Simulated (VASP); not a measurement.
OSZICAR of a VASP run on AlSb (zinc blende) with ENCUT = 150 eV:

File OSZICAR:
```
       N       E                     dE             d eps       ncg     rms          rms(c)
DAV:   1     0.182090951161E+01    0.18209E+01   -0.15570E+03   320   0.269E+02
DAV:   2    -0.810865416338E+01   -0.99296E+01   -0.91918E+01   488   0.514E+01
DAV:   3    -0.823834004062E+01   -0.12969E+00   -0.12969E+00   416   0.750E+00
DAV:   4    -0.823859386977E+01   -0.25383E-03   -0.25383E-03   488   0.359E-01
DAV:   5    -0.823859407100E+01   -0.20122E-06   -0.20122E-06   432   0.742E-03    0.466E+00
DAV:   6    -0.817391956679E+01    0.64675E-01   -0.89954E-02   344   0.141E+00    0.296E+00
DAV:   7    -0.815432912387E+01    0.19590E-01   -0.95282E-02   368   0.162E+00    0.460E-01
DAV:   8    -0.815480732238E+01   -0.47820E-03   -0.66456E-03   336   0.420E-01    0.713E-02
DAV:   9    -0.815511555511E+01   -0.30823E-03   -0.59944E-04   400   0.148E-01    0.580E-02
DAV:  10    -0.815512519886E+01   -0.96437E-05   -0.20822E-05   432   0.239E-02    0.321E-02
DAV:  11    -0.815515658099E+01   -0.31382E-04   -0.57414E-05   352   0.498E-02    0.668E-03
DAV:  12    -0.815515688054E+01   -0.29954E-06   -0.16891E-06   416   0.751E-03
   1 F= -.81551569E+01 E0= -.81551569E+01  d E =-.419710E-14
```

### Question
Which electronic solver shows in the log?

### Answer
It is blocked Davidson (ALGO = Normal, or the opening steps of other solvers). The INCAR had ALGO = Normal.

### Question
Can the final energy be trusted as converged?

### Answer
Only in part. Self-consistency was reached, but the plane-wave cutoff is just 150 eV, against 400 eV in the base run, so the energy shouldn't be taken as converged with the basis. The run stopped with EDIFF = 1E-6, NELM = 100 (PBE GGA, plane waves, VASP's PBE PAW potentials (set 64)).

The compound is AlSb in the zinc blende structure. The cell was not relaxed at this level. The run is one of a series of settings (ENCUT = 150 against the base run), some of them coarse on purpose.
